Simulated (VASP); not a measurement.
# GaF (F-43m) in VASP: further runs

Aim: see how the results for GaF move with the level of theory and the settings. Levels: r2SCAN, B3LYP, TPSS, revTPSS. Tasks: equation of state, band structure.

Program: VASP 6.6.1. These are calculated values, not measurements. Logs are shortened: lines on timing, memory, paths and dates and some standing lists are left out, and cuts for length are marked.

## 1. The structure

Symmetry: F-43m, No. 216, cubic system. Conventional cell: a = 5.154 Å, b = 5.154 Å, c = 5.154 Å, α = 90.00°, β = 90.00°, γ = 90.00°. Ga (site symmetry -43m) has 4 F at 2.23 Å as nearest neighbours. F (site symmetry -43m) is surrounded by 4 Ga at 2.23 Å.

The cell was built by a generator and needn't be a form met in nature.

## 2. Equation of state, r2SCAN

Potentials or basis: VASP PAW PBE potentials, release 64 (Ga_d, F).

This step only gathers the single runs of the series.

Results:

```yaml
Equilibrium_volume: outside the volumes run
```

Energy against volume, from the lowest point:
```csv
volume (Å³/atom),energy (meV/atom)
16.086,163.82
16.428,127.81
16.771,95.66
17.113,67.09
17.455,41.78
17.797,19.51
18.140,0.00
```

Caveat: the PAW data sets were made with another functional, which shifts forces and pressure a little.

## 3. Band structure, B3LYP

POSCAR reads:

```
GaF
1.0
    0.0000000000      2.5769602800      2.5769602800
    2.5769602800      0.0000000000      2.5769602800
    2.5769602800      2.5769602800      0.0000000000
Ga F
1 1
Direct
    0.2500000000      0.2500000000      0.2500000000
    0.0000000000      0.0000000000      0.0000000000
```

INCAR.step1 reads:

```
SYSTEM = GaF
PREC = Accurate
ENCUT = 520
EDIFF = 1E-5
ISMEAR = -1
SIGMA = 0.05
LREAL = .FALSE.
LASPH = .TRUE.
NELM = 80
ALGO = Normal
ISIF = 2
LWAVE = .TRUE.
LCHARG = .FALSE.
GGA = PE
```

INCAR.step2 reads:

```
SYSTEM = GaF
PREC = Accurate
ENCUT = 520
EDIFF = 1E-6
ISMEAR = -1
SIGMA = 0.05
LREAL = .FALSE.
LASPH = .TRUE.
NELM = 80
ALGO = Normal
ISIF = 2
LWAVE = .FALSE.
LCHARG = .FALSE.
GGA = B3
LHFCALC = .TRUE.
AEXX = 0.2
AGGAX = 0.72
AGGAC = 0.81
ALDAC = 0.19
PRECFOCK = Fast
ISTART = 1
HFRCUT = -1
```

KPOINTS reads:

```
regular mesh
0
G
  5 5 5
  0 0 0
```

KPOINTS_OPT reads:

```
path GXWKGLUWLK,UX
12
line-mode
reciprocal
 0.0000000000  0.0000000000  0.0000000000  G
 0.5000000000  0.0000000000  0.5000000000  X

 0.5000000000  0.0000000000  0.5000000000  X
 0.5000000000  0.2500000000  0.7500000000  W

 0.5000000000  0.2500000000  0.7500000000  W
 0.3750000000  0.3750000000  0.7500000000  K

 0.3750000000  0.3750000000  0.7500000000  K
 0.0000000000  0.0000000000  0.0000000000  G

 0.0000000000  0.0000000000  0.0000000000  G
 0.5000000000  0.5000000000  0.5000000000  L

 0.5000000000  0.5000000000  0.5000000000  L
 0.6250000000  0.2500000000  0.6250000000  U

 0.6250000000  0.2500000000  0.6250000000  U
 0.5000000000  0.2500000000  0.7500000000  W

 0.5000000000  0.2500000000  0.7500000000  W
 0.5000000000  0.5000000000  0.5000000000  L

 0.5000000000  0.5000000000  0.5000000000  L
 0.3750000000  0.3750000000  0.7500000000  K

 0.6250000000  0.2500000000  0.6250000000  U
 0.5000000000  0.0000000000  0.5000000000  X
```

Potentials or basis: VASP PAW PBE potentials, release 64 (Ga_d, F).

On the command line:

```console
cat potpaw_PBE.64/Ga_d/POTCAR potpaw_PBE.64/F/POTCAR > POTCAR
cp INCAR.step1 INCAR
mpirun -np 1 vasp_std > vasp.out
cp INCAR.step2 INCAR
mpirun -np 1 vasp_std > vasp.out
```

OUTCAR:

```text
SYSTEM = GaF
   PREC = Accurate
   ENCUT = 520
   EDIFF = 1E-6
   ISMEAR = -1
   LREAL = .FALSE.
   LASPH = .TRUE.
   NELM = 80
   ISIF = 2
   GGA = B3
   LHFCALC = .TRUE.
   AEXX = 0.2
   PRECFOCK = Fast
   ISTART = 1

 ion  position               nearest neighbor table
   1  0.250  0.250  0.250-   2 2.23   2 2.23   2 2.23   2 2.23
   2  0.000  0.000  0.000-   1 2.23   1 2.23   1 2.23   1 2.23

  LATTYP: Found a face centered cubic cell.
 ALAT       =     5.1539205600

  Lattice vectors:

 A1 = (   0.0000000000,   2.5769602800,   2.5769602800)
 A2 = (   2.5769602800,   0.0000000000,   2.5769602800)
 A3 = (   2.5769602800,   2.5769602800,   0.0000000000)

Analysis of symmetry for initial positions (statically):
=====================================================================
 Subroutine PRICEL returns:
 Original cell was already a primitive cell.

 Routine SETGRP: Setting up the symmetry group for a
 face centered cubic supercell.

 Subroutine GETGRP returns: Found 24 space group operations
 (whereof 24 operations were pure point group operations)
 out of a pool of 48 trial point group operations.

The static configuration has the point symmetry T_d .

Analysis of symmetry for dynamics (positions and initial velocities):
=====================================================================
 Subroutine PRICEL returns:
 Original cell was already a primitive cell.

 Routine SETGRP: Setting up the symmetry group for a
 face centered cubic supercell.

 Subroutine GETGRP returns: Found 24 space group operations
 (whereof 24 operations were pure point group operations)
 out of a pool of 48 trial point group operations.

The dynamic configuration has the point symmetry T_d .

 Subroutine INISYM returns: Found 24 space group operations
 (whereof 24 operations are pure point group operations),
 and found     1 'primitive' translations

----------------------------------------------------------------------------------------

[... 114 lines left out ...]
   LEPSILON=     F    determine dielectric tensor
   LRPA    =     F    only Hartree local field effects (RPA)
 non-spin polarized calculation
  energy-cutoff  :      520.00
  volume of cell :       34.23
 maximum number of plane-waves:       941
  NGX = 16; NGY = 16; NGZ = 16

 number of electron      20.0000006 magnetization

 Free energy of the ion-electron system (eV)
  ---------------------------------------------------
  ext. energy  EPLUGINS =         0.00000000
  ---------------------------------------------------
  free energy    TOTEN  =        -8.70468583 eV

  energy without entropy =       -8.70468583  energy(sigma->0) =       -8.70468583

 E-fermi :   3.6061     XC(G=0):  -7.5984

 val. band max:        2.4372762784   @ k =  -0.4000   0.4000   0.0000
 cond. band min:       5.2452416833   @ k =  -0.4000   0.4000   0.0000
 fundamental gap:      2.8079654049
 Fermi energy:         3.6061181895

 k-point     1 :       0.0000    0.0000    0.0000
  band No.  band energies     occupation
      1     -23.9791      2.00000
      2     -13.9771      2.00000
      3     -13.9770      2.00000
      4     -13.9770      2.00000
      5     -13.8817      2.00000
      6     -13.8817      2.00000
      7      -3.9652      2.00000
      8      -3.9652      2.00000
      9      -3.9652      2.00000
     10      -3.1945      2.00000
     11      10.7368      0.00000
     12      10.7368      0.00000
     13      10.7368      0.00000
     14      15.5073      0.00000
[... 139 lines left out ...]
      1     -23.8384      2.00000
      2     -13.9313      2.00000
      3     -13.9196      2.00000
      4     -13.8887      2.00000
      5     -13.8730      2.00000
      6     -13.8176      2.00000
      7      -5.9234      2.00000
      8      -4.8535      2.00000
      9      -4.5421      2.00000
     10       2.0250      2.00000
     11       6.0626      0.00000
     12       8.0993      0.00000
     13       9.6441      0.00000
     14      13.9088      0.00000

------------------------ aborting loop because EDIFF is reached ----------------------------------------

  FORCE on cell =-STRESS in cart. coord.  units (eV):
  Direction    XX          YY          ZZ          XY          YZ          ZX
  --------------------------------------------------------------------------------------
  -------------------------------------------------------------------------------------
  Total        3.6040464      3.6040464      3.6040464      0.0000000      0.0000000     -0.0000000
  in kB      168.7127030    168.7127030    168.7127030      0.0000000      0.0000000     -0.0000000
  external PRESSURE =     168.7127030 kB  Pullay stress =       0.0000000 kB

 VOLUME and BASIS-vectors are now :
 -----------------------------------------------------------------------------
  energy-cutoff  :      520.00
  volume of cell :       34.23
      direct lattice vectors                 reciprocal lattice vectors
     0.000000000  2.576960280  2.576960280    -0.194027050  0.194027050  0.194027050
     2.576960280  0.000000000  2.576960280     0.194027050 -0.194027050  0.194027050
     2.576960280  2.576960280  0.000000000     0.194027050  0.194027050 -0.194027050

 POSITION                                       TOTAL-FORCE (eV/Angst)
 -----------------------------------------------------------------------------------
      1.28848      1.28848      1.28848         0.000000     -0.000000      0.000000
      0.00000      0.00000      0.00000        -0.000000      0.000000     -0.000000
 -----------------------------------------------------------------------------------
    total drift:                               -0.000060     -0.000042     -0.000028

  FREE ENERGIE OF THE ION-ELECTRON SYSTEM (eV)
  ---------------------------------------------------
  free  energy   TOTEN  =        -8.7046858294 eV

  energy  without entropy=       -8.7046858294  energy(sigma->0) =       -8.70468583
```

OUTCAR.step1:

```text
SYSTEM = GaF
   PREC = Accurate
   ENCUT = 520
   EDIFF = 1E-5
   ISMEAR = -1
   LREAL = .FALSE.
[... 375 lines left out ...]
      1.28848      1.28848      1.28848         0.000000      0.000000      0.000000
      0.00000      0.00000      0.00000        -0.000000     -0.000000     -0.000000
 -----------------------------------------------------------------------------------
    total drift:                                0.000000      0.000000      0.000001

  FREE ENERGIE OF THE ION-ELECTRON SYSTEM (eV)
  ---------------------------------------------------
  free  energy   TOTEN  =        -7.1131386733 eV

  energy  without entropy=       -7.1131385771  energy(sigma->0) =       -7.11313863
```

OSZICAR.step1:

```text
N       E                     dE             d eps       ncg     rms          rms(c)
DAV:   1     0.128262535445E+03    0.12826E+03   -0.10221E+04   292   0.223E+03
DAV:   2     0.195753153317E+01   -0.12631E+03   -0.12160E+03   322   0.393E+02
DAV:   3    -0.784679536758E+01   -0.98043E+01   -0.97743E+01   310   0.966E+01
DAV:   4    -0.796714590981E+01   -0.12035E+00   -0.12034E+00   310   0.122E+01
DAV:   5    -0.796907011650E+01   -0.19242E-02   -0.19242E-02   322   0.150E+00    0.546E+00
DAV:   6    -0.713948305002E+01    0.82959E+00   -0.40396E+00   414   0.217E+01    0.185E+00
DAV:   7    -0.712125419788E+01    0.18229E-01   -0.18024E-01   286   0.435E+00    0.855E-01
DAV:   8    -0.711406735160E+01    0.71868E-02   -0.42943E-02   292   0.244E+00    0.324E-01
DAV:   9    -0.711290504766E+01    0.11623E-02   -0.64866E-03   304   0.904E-01    0.767E-02
DAV:  10    -0.711313224284E+01   -0.22720E-03   -0.48128E-04   294   0.214E-01    0.169E-02
DAV:  11    -0.711313867327E+01   -0.64304E-05   -0.57304E-05   316   0.856E-02
   1 F= -.71131387E+01 E0= -.71131386E+01  d E =-.961404E-07
```

It took 23 min on 1 thread of Intel Xeon Platinum 8488C (Sapphire Rapids), shared host; peak memory 0.21 GiB.

What came out:

```yaml
Free_energy: -8.7047 eV
Pressure: 16.9 GPa
Band_gap_along_the_path: 1.99 eV, direct
```

Levels at the corners of the path, in eV from the valence-band top:
| point | band 6 | band 7 | band 8 | band 9 | band 10 | band 11 | band 12 | band 13 | band 14 |
| --- | --- | --- | --- | --- | --- | --- | --- | --- | --- |
| Γ | -16.43 | -6.51 | -6.51 | -6.51 | -5.74 | 8.19 | 8.19 | 8.19 | 12.96 |
| X | -16.39 | -8.62 | -7.16 | -7.16 | 0.00 | 1.99 | 7.77 | 7.77 | 8.15 |
| X | -16.39 | -8.62 | -7.16 | -7.16 | 0.00 | 1.99 | 7.77 | 7.77 | 8.15 |
| W | -16.35 | -8.43 | -7.42 | -7.28 | -0.03 | 3.44 | 5.39 | 6.42 | 11.57 |
| W | -16.35 | -8.43 | -7.42 | -7.28 | -0.03 | 3.44 | 5.39 | 6.42 | 11.57 |
| K | -16.36 | -8.49 | -7.51 | -7.03 | -0.21 | 3.03 | 5.42 | 7.88 | 10.08 |
| K | -16.36 | -8.49 | -7.51 | -7.03 | -0.21 | 3.03 | 5.42 | 7.88 | 10.08 |
| Γ | -16.43 | -6.51 | -6.51 | -6.51 | -5.74 | 8.19 | 8.19 | 8.19 | 12.96 |
| Γ | -16.43 | -6.51 | -6.51 | -6.51 | -5.74 | 8.19 | 8.19 | 8.19 | 12.96 |
| L | -16.39 | -8.81 | -6.74 | -6.74 | -1.72 | 2.90 | 8.06 | 8.06 | 12.44 |
| L | -16.39 | -8.81 | -6.74 | -6.74 | -1.72 | 2.90 | 8.06 | 8.06 | 12.44 |
| U | -16.36 | -8.49 | -7.51 | -7.03 | -0.20 | 3.03 | 5.42 | 7.88 | 10.08 |
| U | -16.36 | -8.49 | -7.51 | -7.03 | -0.20 | 3.03 | 5.42 | 7.88 | 10.08 |
| W | -16.35 | -8.43 | -7.42 | -7.28 | -0.03 | 3.44 | 5.39 | 6.42 | 11.57 |
| W | -16.35 | -8.43 | -7.42 | -7.28 | -0.03 | 3.44 | 5.39 | 6.42 | 11.57 |
| L | -16.39 | -8.81 | -6.74 | -6.74 | -1.72 | 2.90 | 8.06 | 8.06 | 12.44 |
| L | -16.39 | -8.81 | -6.74 | -6.74 | -1.72 | 2.90 | 8.06 | 8.06 | 12.44 |
| K | -16.36 | -8.49 | -7.51 | -7.03 | -0.21 | 3.03 | 5.42 | 7.88 | 10.08 |
| U | -16.36 | -8.49 | -7.51 | -7.03 | -0.20 | 3.03 | 5.42 | 7.88 | 10.08 |
| X | -16.39 | -8.62 | -7.16 | -7.16 | 0.00 | 1.99 | 7.77 | 7.77 | 8.15 |

Caveat: the k mesh is coarse (spacing up to 0.42 Å⁻¹), so the values aren't converged, least of all with exact exchange; so large a pressure means that the cell lies far from this level's equilibrium, or that cutoff or potentials fall short; the potentials were made for another functional, which shifts forces and pressure.

## 4. Band structure, TPSS

INCAR reads:

```
SYSTEM = GaF
ALGO = Normal
EDIFF = 1E-7
ENCUT = 520
ISIF = 2
ISMEAR = -1
LASPH = .TRUE.
LCHARG = .FALSE.
LMIXTAU = .TRUE.
LREAL = .FALSE.
LWAVE = .FALSE.
METAGGA = TPSS
NELM = 100
PREC = Accurate
SIGMA = 0.05
```

KPOINTS reads:

```
k-points
0
G
  9 9 9
  0 0 0
```

POSCAR is that of step 3.

Changes to KPOINTS_OPT since step 3:

```diff
@@ -1,3 +1,3 @@
 path GXWKGLUWLK,UX
-12
+10
 line-mode
```

On the command line:

```console
cat potpaw_PBE.64/Ga_d/POTCAR potpaw_PBE.64/F/POTCAR > POTCAR
mpirun -np 1 vasp_std > vasp.out
```

Wall time 2.3 min (1 thread of Intel Xeon 6975P-C (Granite Rapids), shared host); peak memory 0.17 GiB.

It converged, with:

- Free energy: -17.5590 eV
- Pressure: 12.3 GPa
- Band gap on the k mesh: 0.96 eV, direct
- Band gap along the path: 0.73 eV, direct

Levels at the corners of the path, in eV from the valence-band top:
```tsv
point	band 6	band 7	band 8	band 9	band 10	band 11	band 12	band 13	band 14
Γ	-14.45	-5.72	-5.72	-5.72	-5.47	6.77	6.77	6.77	11.25
X	-14.41	-7.84	-6.39	-6.39	0.00	0.73	6.34	6.34	6.62
X	-14.41	-7.84	-6.39	-6.39	0.00	0.73	6.34	6.34	6.62
W	-14.37	-7.66	-6.64	-6.52	-0.01	2.07	4.09	4.98	10.05
W	-14.37	-7.66	-6.64	-6.52	-0.01	2.07	4.09	4.98	10.05
K	-14.37	-7.72	-6.75	-6.25	-0.16	1.69	4.06	6.44	8.55
K	-14.37	-7.72	-6.75	-6.25	-0.16	1.69	4.06	6.44	8.55
Γ	-14.45	-5.72	-5.72	-5.72	-5.47	6.77	6.77	6.77	11.25
Γ	-14.45	-5.72	-5.72	-5.72	-5.47	6.77	6.77	6.77	11.25
L	-14.40	-8.06	-5.96	-5.96	-1.65	1.65	6.62	6.62	10.73
L	-14.40	-8.06	-5.96	-5.96	-1.65	1.65	6.62	6.62	10.73
U	-14.37	-7.72	-6.75	-6.25	-0.16	1.69	4.06	6.44	8.55
U	-14.37	-7.72	-6.75	-6.25	-0.16	1.69	4.06	6.44	8.55
W	-14.37	-7.66	-6.64	-6.52	-0.01	2.07	4.09	4.98	10.05
W	-14.37	-7.66	-6.64	-6.52	-0.01	2.07	4.09	4.98	10.05
L	-14.40	-8.06	-5.96	-5.96	-1.65	1.65	6.62	6.62	10.73
L	-14.40	-8.06	-5.96	-5.96	-1.65	1.65	6.62	6.62	10.73
K	-14.37	-7.72	-6.75	-6.25	-0.16	1.69	4.06	6.44	8.55
U	-14.37	-7.72	-6.75	-6.25	-0.16	1.69	4.06	6.44	8.55
X	-14.41	-7.84	-6.39	-6.39	0.00	0.73	6.34	6.34	6.62
```

Caveat: the PAW data sets were made with another functional, which shifts forces and pressure a little; the mesh misses the band edges, which the band path finds closer together.

## 5. Band structure, revTPSS

INCAR reads:

```
  ALGO = Normal
  EDIFF = 1E-6
  ENCUT = 520
  ISIF = 2
  ISMEAR = -1
  LASPH = True
  LCHARG = False
  LMIXTAU = True
  LREAL = False
  LWAVE = False
  METAGGA = RTPSS
  NBANDS = 17
  NELM = 80
  PREC = Accurate
  SIGMA = 0.05
```

KPOINTS reads:

```
k-points
0
Gamma
  9 9 9
```

POSCAR is that of step 4.

KPOINTS_OPT is that of step 4.

On the command line:

```console
cat potpaw_PBE.64/Ga_d/POTCAR potpaw_PBE.64/F/POTCAR > POTCAR
mpirun -np 1 vasp_std > vasp.out
```

It took 2.7 min on 1 thread of Intel Xeon 6975P-C (Granite Rapids), shared host; peak memory 0.17 GiB.

Results (log left out):

* Free energy: -2.6458 eV
* Pressure: 11.4 GPa
* Band gap on the k mesh: 0.85 eV, direct
* Band gap along the path: 0.63 eV, direct

Levels at the corners of the path, in eV from the valence-band top:
```tsv
point	band 8	band 9	band 10	band 11	band 12	band 13
Γ	-5.75	-5.75	-5.55	6.73	6.73	6.73
X	-6.42	-6.42	0.00	0.63	6.28	6.28
X	-6.42	-6.42	0.00	0.63	6.28	6.28
W	-6.68	-6.56	-0.01	1.98	4.02	4.83
W	-6.68	-6.56	-0.01	1.98	4.02	4.83
K	-6.80	-6.28	-0.16	1.59	3.94	6.39
K	-6.80	-6.28	-0.16	1.59	3.94	6.39
Γ	-5.75	-5.75	-5.55	6.73	6.73	6.73
Γ	-5.75	-5.75	-5.55	6.73	6.73	6.73
L	-5.99	-5.99	-1.70	1.54	6.58	6.58
L	-5.99	-5.99	-1.70	1.54	6.58	6.58
U	-6.80	-6.28	-0.16	1.59	3.94	6.39
U	-6.80	-6.28	-0.16	1.59	3.94	6.39
W	-6.68	-6.56	-0.01	1.98	4.02	4.83
W	-6.68	-6.56	-0.01	1.98	4.02	4.83
L	-5.99	-5.99	-1.70	1.54	6.58	6.58
L	-5.99	-5.99	-1.70	1.54	6.58	6.58
K	-6.80	-6.28	-0.16	1.59	3.94	6.39
U	-6.80	-6.28	-0.16	1.59	3.94	6.39
X	-6.42	-6.42	0.00	0.63	6.28	6.28
```

Caveat: the PAW data sets were made with another functional, which shifts forces and pressure a little; the mesh misses the band edges, which the band path finds closer together.

## 6. For comparison

An earlier run on the cell as given: functional PBE; potentials or basis VASP PAW PBE potentials, release 64 (Ga_d, F); cutoff 520 eV; k mesh 9 × 9 × 9; occupations fermi-dirac, width 0.05 eV; no spin polarisation.

- Pressure: 14.5 GPa
- Band gap on the k mesh: 1.01 eV, direct

## 7. Summary

```csv
task,level,k mesh,grid for exact exchange (PRECFOCK),exchange at q = 0,mesh quality,gap on the mesh (eV),pressure (GPa)
equation of state,r2SCAN,9 × 9 × 9,-,-,not flagged,-,-
band structure,B3LYP,5 × 5 × 5,Fast,truncated,coarse,-,16.9
band structure,TPSS,9 × 9 × 9,-,-,not flagged,0.96,12.3
band structure,revTPSS,9 × 9 × 9,-,-,not flagged,0.85,11.4
single point,PBE,9 × 9 × 9,-,-,not flagged,1.01,14.5
```

Alike in all rows: potentials or basis VASP PAW PBE potentials, release 64 (Ga_d, F); no spin polarisation; cell as given; cutoff (eV) 520; smearing fermi-dirac 0.05 eV.

Caveats: some runs use coarse meshes; the PAW data sets were made with another functional, which shifts forces and pressure a little (some runs); the mesh misses the band edges, which the band path finds closer together (some runs); so large a pressure means that the cell lies far from this level's equilibrium, or that cutoff or potentials fall short (some runs); the potentials were made for another functional, which shifts forces and pressure (some runs); an odd mesh through Γ misses points on the zone boundary, where band edges often lie (some runs).

Absolute energies hang on the potentials; compare differences alone.
